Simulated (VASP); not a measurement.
# SrCa (P4/mmm) in VASP: further runs

SrCa is run at these levels: PBEsol; tasks: single point, relaxation of volume and atoms at fixed shape.

All numbers are computed with VASP 6.6.1; they aren't measurements. Logs are shortened: lines on timing, memory, paths and dates and some standing lists are left out, and cuts for length are marked.

## (1) The cell of the first run

The structure is tetragonal, space group P4/mmm (No. 123). Conventional cell: a = 4.021 Å, b = 4.021 Å, c = 5.686 Å, α = 90.00°, β = 90.00°, γ = 90.00°. Ca (site symmetry 4/mmm) has 4 Ca at 4.02 Å and 8 Sr at 4.02 Å within 5.3 Å. Sr (site symmetry 4/mmm) has 8 Ca at 4.02 Å and 4 Sr at 4.02 Å within 5.3 Å.

## (2) Single point, PBEsol

INCAR

```
  ALGO = Normal
  EDIFF = 1E-6
  ENCUT = 520
  GGA = PS
  ISIF = 2
  ISMEAR = 1
  LASPH = True
  LCHARG = False
  LREAL = False
  LWAVE = False
  NBANDS = 28
  NELM = 80
  PREC = Accurate
  SIGMA = 0.1
```

KPOINTS

```
k-points
0
Gamma
  4 4 4
```

POSCAR

```
SrCa
1.0
    5.6860417618      0.0000000000      0.0000000000
    0.0000000000      5.6860417618      0.0000000000
    0.0000000000      0.0000000000      5.6860417618
Ca Sr
2 2
Direct
    0.0000000000      0.0000000000      0.0000000000
    0.0000000000      0.5000000000      0.5000000000
    0.5000000000      0.0000000000      0.5000000000
    0.5000000000      0.5000000000      0.0000000000
```

Potentials or basis: VASP PAW PBE potentials, release 64 (Ca_sv, Sr_sv).

Started as:

```console
> cat potpaw_PBE.64/Ca_sv/POTCAR potpaw_PBE.64/Sr_sv/POTCAR > POTCAR
> mpirun -np 1 vasp_std > vasp.out
```

OUTCAR:

```text
EDIFF = 1E-6
   ENCUT = 520
   GGA = PS
   ISIF = 2
   ISMEAR = 1
   LASPH = True
   LREAL = False
   NELM = 80
   PREC = Accurate

 ion  position               nearest neighbor table
   1  0.000  0.000  0.000-   3 4.02   4 4.02   3 4.02   4 4.02   3 4.02   4 4.02   3 4.02   4 4.02

   2  0.000  0.500  0.500-   3 4.02   4 4.02   4 4.02   3 4.02   3 4.02   4 4.02   4 4.02   3 4.02

   3  0.500  0.000  0.500-   1 4.02   2 4.02   4 4.02   1 4.02   4 4.02   2 4.02   4 4.02   4 4.02
                             1 4.02   2 4.02   1 4.02   2 4.02
   4  0.500  0.500  0.000-   1 4.02   2 4.02   3 4.02   2 4.02   3 4.02   1 4.02   3 4.02   3 4.02
                             1 4.02   2 4.02   2 4.02   1 4.02

  LATTYP: Found a simple cubic cell.
 ALAT       =     5.6860417618

  Lattice vectors:

 A1 = (   5.6860417618,   0.0000000000,   0.0000000000)
 A2 = (   0.0000000000,   5.6860417618,   0.0000000000)
 A3 = (   0.0000000000,   0.0000000000,   5.6860417618)

Analysis of symmetry for initial positions (statically):
=====================================================================
 Subroutine PRICEL returns following result:

  LATTYP: Found a simple tetragonal cell.
 ALAT       =     4.0206386879
 C/A-ratio  =     1.4142135624

  Lattice vectors:

 A1 = (   0.0000000000,   2.8430208809,  -2.8430208809)
 A2 = (   0.0000000000,   2.8430208809,   2.8430208809)
 A3 = (   5.6860417618,   0.0000000000,   0.0000000000)

   2 primitive cells build up your supercell.

 Routine SETGRP: Setting up the symmetry group for a
 simple cubic supercell.

 Subroutine GETGRP returns: Found 16 space group operations
 (whereof 16 operations were pure point group operations)
 out of a pool of 48 trial point group operations.

The static configuration has the point symmetry D_4h.

Analysis of symmetry for dynamics (positions and initial velocities):
=====================================================================
 Subroutine PRICEL returns following result:

  LATTYP: Found a simple tetragonal cell.
 ALAT       =     4.0206386879
 C/A-ratio  =     1.4142135624

  Lattice vectors:

 A1 = (   0.0000000000,   2.8430208809,  -2.8430208809)
 A2 = (   0.0000000000,   2.8430208809,   2.8430208809)
 A3 = (   5.6860417618,   0.0000000000,   0.0000000000)

   2 primitive cells build up your supercell.

 Routine SETGRP: Setting up the symmetry group for a
 simple cubic supercell.

 Subroutine GETGRP returns: Found 16 space group operations
 (whereof 16 operations were pure point group operations)
 out of a pool of 48 trial point group operations.

The dynamic configuration has the point symmetry D_4h.

 Subroutine INISYM returns: Found 16 space group operations
 (whereof 16 operations are pure point group operations),
 and found     2 'primitive' translations

----------------------------------------------------------------------------------------

                                     Primitive cell

  volume of cell :      91.9179

  direct lattice vectors                    reciprocal lattice vectors
     0.000000000  2.843020881 -2.843020881     0.000000000  0.175869268 -0.175869268
     0.000000000  2.843020881  2.843020881     0.000000000  0.175869268  0.175869268
     5.686041762  0.000000000  0.000000000     0.175869268  0.000000000  0.000000000

  length of vectors
     4.020638688  4.020638688  5.686041762     0.248716703  0.248716703  0.175869268

  position of ions in fractional coordinates (direct lattice)
     0.000000000  0.000000000  0.000000000
     0.500000000  0.500000000  0.500000000

  ion indices of the primitive-cell ions
   primitive index   ion index
                 1           1
                 2           3

----------------------------------------------------------------------------------------

 KPOINTS: k-points

Automatic generation of k-mesh.
 Grid dimensions read from file:
 generate k-points for:    4    4    4

 Generating k-lattice:

  Cartesian coordinates                     Fractional coordinates (reciprocal lattice)
     0.043967317  0.000000000  0.000000000     0.250000000  0.000000000  0.000000000
     0.000000000  0.043967317  0.000000000     0.000000000  0.250000000  0.000000000
     0.000000000  0.000000000  0.043967317     0.000000000  0.000000000  0.250000000

  Length of vectors
     0.043967317  0.043967317  0.043967317

  Shift w.r.t. Gamma in fractional coordinates (k-lattice)
     0.000000000  0.000000000  0.000000000

 Subroutine IBZKPT returns following result:
 ===========================================

 Found     18 irreducible k-points:

 Following reciprocal coordinates:
            Coordinates               Weight
  0.000000  0.000000  0.000000      1.000000
  0.250000  0.000000  0.000000      2.000000
  0.000000  0.250000  0.000000      4.000000
  0.500000  0.000000  0.000000      1.000000
  0.000000  0.500000  0.000000      2.000000
  0.250000  0.250000  0.000000      8.000000
[... 10 lines left out ...]
  0.250000  0.500000  0.500000      2.000000
  0.500000  0.500000  0.500000      1.000000
   k-points           NKPTS =     18   k-points in BZ     NKDIM =     18   number of bands    NBANDS=     28
   number of dos      NEDOS =    301   number of ions     NIONS =      4
   total plane-waves  NPLWV =  74088
   dimension x,y,z NGX =    42 NGY =   42 NGZ =   42
   dimension x,y,z NGXF=    84 NGYF=   84 NGZF=   84
   ions per type =               2   2
   NGX,Y,Z   is equivalent  to a cutoff of  12.28, 12.28, 12.28 a.u.
   NGXF,Y,Z  is equivalent  to a cutoff of  24.56, 24.56, 24.56 a.u.
 SYSTEM =  unknown system
   PREC   = accura    normal or accurate (medium, high low for compatibility)
   ISTART =      0    job   : 0-new  1-cont  2-samecut
   ICHARG =      2    charge: 1-file 2-atom 10-const
   ISPIN  =      1    spin polarized calculation?
   LNONCOLLINEAR =      F non collinear calculations
   LSORBIT =      F    spin-orbit coupling
   LASPH  =      T    aspherical Exc in radial PAW
   ENCUT  =  520.0 eV  38.22 Ry    6.18 a.u.  10.57 10.57 10.57*2*pi/ulx,y,z
   NELM   =     80;   NELMIN=  2; NELMDL= -5     # of ELM steps
   EDIFF  = 0.1E-05   stopping-criterion for ELM
   LREAL  =      F    real-space projection
[... 7 lines left out ...]
   TEBEG  =    0.0;   TEEND  =   0.0 temperature during run
   PSTRESS=    0.0 pullay stress
   NELECT =      40.0000    total number of electrons
   NUPDOWN=      -1.0000    fix difference up-down
   EMIN   =  10.00;   EMAX   =-10.00  energy-range for DOS
   EFERMI =   0.00;   METHOD = LEGACY
   ISMEAR =     1;   SIGMA  =   0.10  broadening in eV -4-tet -1-fermi 0-gaus
   EFERMI_NEDOS =   21; number of points for ismear=-14 and -15
   IALGO  =     38    algorithm
   IMIX   =      4    mixing-type and parameters
     AMIX     =   0.40;   BMIX     =  1.00
     AMIX_MAG =   1.60;   BMIX_MAG =  1.00
  volume/ion in A,a.u.               =      45.96       310.15
  Fermi-wavevector in a.u.,A,eV,Ry     =   0.984657  1.860731 13.191509  0.969549
  Thomas-Fermi vector in A             =   2.115906
   LORBIT       =      0    0 simple, 1 ext, 2 COOP (PROOUT), +10 PAW based schemes
   GGA     = PS    functional components
   LHFCALC =     F    Hartree Fock is set to
   AEXX    =    0.0000 exact exchange contribution
   IVDW    =     0    specifies the selected vdW correction
   LEPSILON=     F    determine dielectric tensor
   LRPA    =     F    only Hartree local field effects (RPA)
 non-spin polarized calculation
 Methfessel and Paxton  Order N= 1 SIGMA  =   0.10
  energy-cutoff  :      520.00
  volume of cell :      183.84
 maximum number of plane-waves:      4972
   NGX = 21   NGY = 21   NGZ = 21

 number of electron      40.0000005 magnetization

 Free energy of the ion-electron system (eV)
  ---------------------------------------------------
  ext. energy  EPLUGINS =         0.00000000
  ---------------------------------------------------
  free energy    TOTEN  =        -7.90624423 eV

  energy without entropy =       -7.89840160  energy(sigma->0) =       -7.90363002

 E-fermi :   1.8304     XC(G=0):  -7.7784

 val. band max:        1.8068499838   @ k =   0.0000   0.2500   0.2500
 cond. band min:       1.8350296934   @ k =   0.5000   0.2500   0.2500
 fundamental gap:      0.0281797095
 Fermi energy:         1.8304363297

 k-point     1 :       0.0000    0.0000    0.0000
  band No.  band energies     occupation
      1     -40.1114      2.00000
      2     -40.1051      2.00000
      3     -34.3361      2.00000
      4     -34.3147      2.00000
      5     -21.1926      2.00000
      6     -21.1926      2.00000
[... 20 lines left out ...]
     27       4.1795      0.00000
     28       4.2229      0.00000

 k-point     2 :       0.2500    0.0000    0.0000
  band No.  band energies     occupation
      1     -40.1114      2.00000
      2     -40.1051      2.00000
      3     -34.3361      2.00000
      4     -34.3147      2.00000
      5     -21.1924      2.00000
      6     -21.1924      2.00000
[... 20 lines left out ...]
     27       3.8153     -0.00000
     28       4.3253      0.00000

 k-point     3 :       0.0000    0.2500    0.0000
  band No.  band energies     occupation
      1     -40.1104      2.00000
      2     -40.1060      2.00000
      3     -34.3329      2.00000
      4     -34.3178      2.00000
      5     -21.1856      2.00000
      6     -21.1853      2.00000
[... 20 lines left out ...]
     27       3.7939     -0.00000
     28       4.3307      0.00000

 k-point     4 :       0.5000    0.0000    0.0000
  band No.  band energies     occupation
      1     -40.1113      2.00000
      2     -40.1051      2.00000
      3     -34.3361      2.00000
      4     -34.3147      2.00000
      5     -21.1922      2.00000
      6     -21.1922      2.00000
[... 392 lines left out ...]
     27       3.7927     -0.00000
     28       3.7931     -0.00000

 k-point    17 :       0.2500    0.5000    0.5000
  band No.  band energies     occupation
      1     -40.1082      2.00000
      2     -40.1082      2.00000
      3     -34.3253      2.00000
      4     -34.3253      2.00000
      5     -21.1985      2.00000
      6     -21.1985      2.00000
[... 20 lines left out ...]
     27       3.8670      0.00000
     28       3.8699      0.00000

 k-point    18 :       0.5000    0.5000    0.5000
  band No.  band energies     occupation
      1     -40.1082      2.00000
      2     -40.1082      2.00000
      3     -34.3252      2.00000
      4     -34.3252      2.00000
      5     -21.1989      2.00000
      6     -21.1989      2.00000
[... 20 lines left out ...]
     27       4.0444      0.00000
     28       4.0601      0.00000

------------------------ aborting loop because EDIFF is reached ----------------------------------------

  FORCE on cell =-STRESS in cart. coord.  units (eV):
  Direction    XX          YY          ZZ          XY          YZ          ZX
  --------------------------------------------------------------------------------------
  -------------------------------------------------------------------------------------
  Total        0.0307920      0.0617832      0.0617832      0.0000000     -0.0000000      0.0000000
  in kB        0.2683602      0.5384569      0.5384569      0.0000000     -0.0000000      0.0000000
  external PRESSURE =       0.4484247 kB  Pullay stress =       0.0000000 kB

 VOLUME and BASIS-vectors are now :
 -----------------------------------------------------------------------------
  energy-cutoff  :      520.00
  volume of cell :      183.84
      direct lattice vectors                 reciprocal lattice vectors
     5.686041762  0.000000000  0.000000000     0.175869268  0.000000000  0.000000000
     0.000000000  5.686041762  0.000000000     0.000000000  0.175869268  0.000000000
     0.000000000  0.000000000  5.686041762     0.000000000  0.000000000  0.175869268

 POSITION                                       TOTAL-FORCE (eV/Angst)
 -----------------------------------------------------------------------------------
      0.00000      0.00000      0.00000         0.000000     -0.000000      0.000000
      0.00000      2.84302      2.84302         0.000000     -0.000000      0.000000
      2.84302      0.00000      2.84302        -0.000000     -0.000000     -0.000000
      2.84302      2.84302      0.00000        -0.000000      0.000000      0.000000
 -----------------------------------------------------------------------------------
    total drift:                                0.000000     -0.000000     -0.000000

  FREE ENERGIE OF THE ION-ELECTRON SYSTEM (eV)
  ---------------------------------------------------
  free  energy   TOTEN  =        -7.9062442294 eV

  energy  without entropy=       -7.8984015988  energy(sigma->0) =       -7.90363002
```

Run time: 2 min. Hardware: 1 thread of Intel Xeon 8259CL, shared host; peak memory 0.3 GiB.

What came out:

```
Free energy            : -7.9062 eV
Pressure               : 0.0 GPa
Band gap on the k mesh : zero (bands 20 and 21 overlap by 0.41 eV)
```

Caveat: the PAW data sets were made with another functional, which shifts forces and pressure a little.

## (3) Relaxation of volume and atoms at fixed shape, PBEsol

This run uses another cell than the first one, of 49.67 Å³/atom.

INCAR

```
ALGO     = Normal         # electronic algorithm
EDIFF    = 1E-6           # SCF threshold, eV
EDIFFG   = -0.02          # ionic threshold
ENCUT    = 600            # plane-wave cutoff, eV
GGA      = PS             # functional
IBRION   = 2              # ionic algorithm
ISIF     = 8              # what is computed and relaxed
ISMEAR   = 1              # smearing method
LASPH    = True           # aspherical terms in the spheres
LCHARG   = False          # write CHGCAR
LREAL    = False          # projectors in reciprocal space
LWAVE    = False          # write WAVECAR
NELM     = 100            # most SCF steps
NSW      = 80             # ionic steps
PREC     = Accurate       # precision mode
SIGMA    = 0.1            # smearing width, eV
```

KPOINTS is that of step 2.

POSCAR

```
SrCa
1.0
    5.8350000000      0.0000000000      0.0000000000
    0.0000000000      5.8350000000      0.0000000000
    0.0000000000      0.0000000000      5.8350000000
Ca Sr
2 2
Direct
    0.0000000000      0.0000000000      0.0000000000
    0.0000000000      0.5000000000      0.5000000000
    0.5000000000      0.0000000000      0.5000000000
    0.5000000000      0.5000000000      0.0000000000
```

Potentials or basis: VASP PAW PBE potentials, release 64 (Ca_sv, Sr_sv).

Started as:

```console
> cat potpaw_PBE.64/Ca_sv/POTCAR potpaw_PBE.64/Sr_sv/POTCAR > POTCAR
> mpirun -np 1 vasp_std > vasp.out
```

Wall time 2.8 min (1 thread of AMD EPYC 7R13 (Zen 3), shared host); peak memory 0.36 GiB.

Results (log left out):

| Property | Result |
| --- | --- |
| Free energy | -7.9069 eV |
| Relaxed volume | 46.21 Å³/atom |
| Relaxed cell | a = 5.696 Å, b = 5.696 Å, c = 5.696 Å, α = 90.00°, β = 90.00°, γ = 90.00° |
| Space group after relaxing (to 0.1 Å) | P4/mmm (No. 123) |
| Energy gained by relaxing | 10.6 meV/atom |
| Ionic steps | 3 |
| Pressure after relaxing | 0.0 GPa |
| Band gap on the k mesh | zero (bands 20 and 21 overlap by 0.41 eV) |

The path:
```tsv
step	energy change (eV)	largest force (eV/Å)	pressure (GPa)	volume (Å³)
1	0.0000	0.0000	-0.92	198.67
2	-0.0344	0.0000	-0.43	190.56
3	-0.0425	0.0000	-0.02	184.85
```

Final structure:
```
Ca Sr
1.0
     5.69643    0.00000    0.00000
     0.00000    5.69643    0.00000
     0.00000    0.00000    5.69643
Ca Sr
2 2
Direct
  0.00000 0.00000 0.00000
  0.00000 0.50000 0.50000
  0.50000 0.00000 0.50000
  0.50000 0.50000 0.00000
```

Levels at points of the mesh, in eV from the Fermi level:
```tsv
k point	band 16	band 17	band 18	band 19	band 20	band 21	band 22	band 23	band 24
(0.00, 0.00, 0.00)	-18.11	-3.87	-0.76	-0.58	-0.40	0.44	0.44	0.44	1.13
(0.50, 0.00, 0.00)	-18.11	-2.54	-2.52	-0.12	0.36	0.45	0.45	0.95	0.95
(0.00, 0.50, 0.00)	-18.18	-2.53	-2.53	0.14	0.14	0.70	0.70	0.72	0.72
(0.50, 0.50, 0.00)	-18.18	-1.51	-1.51	-1.28	-1.28	0.81	0.81	1.09	1.09
(0.00, 0.50, 0.50)	-18.09	-1.48	-1.48	-1.32	-1.32	0.75	0.75	1.10	1.10
(0.50, 0.50, 0.50)	-18.09	-1.24	-1.24	-0.90	-0.90	-0.05	-0.05	0.19	0.19
```

Caveat: the highest band is partly filled, so the run has too few bands; the PAW data sets were made with another functional, which shifts forces and pressure a little.

The gap in the log of VASP goes by the Fermi energy; the results here count the filled bands.